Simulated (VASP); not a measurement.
OSZICAR of a VASP run on MnSb (NiAs type):

### OSZICAR
```
       N       E                     dE             d eps       ncg     rms          rms(c)
DAV:   1     0.310604127152E+03    0.31060E+03   -0.18631E+04  5440   0.142E+03
DAV:   2    -0.133560321618E+02   -0.32396E+03   -0.31376E+03  4948   0.396E+02
DAV:   3    -0.302740904807E+02   -0.16918E+02   -0.16391E+02  5893   0.983E+01
DAV:   4    -0.306504642844E+02   -0.37637E+00   -0.37477E+00  5238   0.141E+01
DAV:   5    -0.306579963094E+02   -0.75320E-02   -0.75296E-02  5716   0.234E+00    0.163E+01
DAV:   6    -0.319413918114E+02   -0.12834E+01   -0.37665E+01  5160   0.611E+01    0.195E+01
DAV:   7    -0.284621159968E+02    0.34793E+01   -0.15642E+01  5015   0.425E+01    0.614E+00
DAV:   8    -0.285104418754E+02   -0.48326E-01   -0.78882E-01  4967   0.480E+00    0.262E+00
DAV:   9    -0.284852937396E+02    0.25148E-01   -0.18100E-01  5179   0.375E+00    0.911E-01
DAV:  10    -0.284864889744E+02   -0.11952E-02   -0.11646E-02  5236   0.836E-01    0.599E-01
DAV:  11    -0.284862387958E+02    0.25018E-03   -0.73423E-04  5351   0.215E-01    0.322E-01
DAV:  12    -0.284861562873E+02    0.82508E-04   -0.43320E-04  5344   0.176E-01    0.147E-01
DAV:  13    -0.284861698273E+02   -0.13540E-04   -0.90964E-05  5445   0.706E-02    0.753E-02
DAV:  14    -0.284861729038E+02   -0.30765E-05   -0.27991E-05  5304   0.443E-02    0.369E-02
DAV:  15    -0.284861727703E+02    0.13348E-06   -0.37496E-06  4148   0.187E-02
   1 F= -.26150682E+02 E0= -.26150241E+02  d E =-.261507E+02  mag=     5.6212
       N       E                     dE             d eps       ncg     rms          rms(c)
DAV:   1    -0.339141714100E+02   -0.54280E+01   -0.70648E+01  5026   0.980E+01    0.231E+01
DAV:   2    -0.338776275419E+02    0.36544E-01   -0.66430E+01  4998   0.852E+01    0.234E+01
DAV:   3    -0.284951438005E+02    0.53825E+01   -0.29367E+01  4968   0.572E+01    0.733E+00
DAV:   4    -0.284234988834E+02    0.71645E-01   -0.15053E+00  4925   0.755E+00    0.373E+00
DAV:   5    -0.283610413119E+02    0.62458E-01   -0.14194E-01  5410   0.334E+00    0.221E+00
DAV:   6    -0.283494623287E+02    0.11579E-01   -0.61133E-02  5429   0.188E+00    0.676E-01
DAV:   7    -0.283475500668E+02    0.19123E-02   -0.10301E-02  5311   0.959E-01    0.268E-01
DAV:   8    -0.283478412886E+02   -0.29122E-03   -0.97620E-04  5297   0.300E-01    0.126E-01
DAV:   9    -0.283478522326E+02   -0.10944E-04   -0.30588E-04  5176   0.160E-01    0.442E-02
DAV:  10    -0.283478582998E+02   -0.60672E-05   -0.22107E-05  5030   0.384E-02    0.192E-02
DAV:  11    -0.283478579560E+02    0.34377E-06   -0.16624E-06  3554   0.114E-02
   2 F= -.26203107E+02 E0= -.26203301E+02  d E =-.524252E-01  mag=     4.6587
       N       E                     dE             d eps       ncg     rms          rms(c)
DAV:   1    -0.290494098384E+02   -0.70155E+00   -0.73428E+00  4945   0.334E+01    0.780E+00
DAV:   2    -0.293894069252E+02   -0.34000E+00   -0.99811E+00  5129   0.346E+01    0.926E+00
DAV:   3    -0.284277941218E+02    0.96161E+00   -0.26720E+00  5067   0.178E+01    0.110E+00
DAV:   4    -0.284242267955E+02    0.35673E-02   -0.12807E-01  5055   0.206E+00    0.823E-01
DAV:   5    -0.284192619069E+02    0.49649E-02   -0.22615E-02  5317   0.118E+00    0.302E-01
DAV:   6    -0.284193557812E+02   -0.93874E-04   -0.74050E-04  5387   0.216E-01    0.183E-01
DAV:   7    -0.284193999229E+02   -0.44142E-04   -0.20982E-04  5156   0.139E-01    0.981E-02
DAV:   8    -0.284194025409E+02   -0.26180E-05   -0.36065E-05  5457   0.491E-02    0.342E-02
DAV:   9    -0.284194005691E+02    0.19718E-05   -0.72523E-06  5251   0.181E-02    0.149E-02
DAV:  10    -0.284193998259E+02    0.74324E-06   -0.27147E-06  4148   0.149E-02
   3 F= -.26215602E+02 E0= -.26215690E+02  d E =-.649204E-01  mag=     5.0830
```

Q: Which electronic solver shows in the log?

A: It is blocked Davidson (ALGO = Normal, or the opening steps of other solvers). The INCAR had ALGO = Normal.

Q: How was spin treated?

A: Collinear spin (ISPIN = 2): the summary line carries one mag value, 5.08 μB in the cell.

Q: Can the final energy be trusted as converged?

A: The run converged. It stopped with EDIFF = 1E-6, NELM = 100, NSW = 40 and EDIFFG = -0.02 after 3 ionic steps (PBEsol GGA, plane waves, VASP's PBE PAW potentials (set 64)). Energy and stress use the plane-wave basis of the starting cell.

The compound is MnSb in the NiAs type structure. This run relaxes it under an external pressure of 5 GPa. Symmetry was kept, so distortions that lower it aren't found.
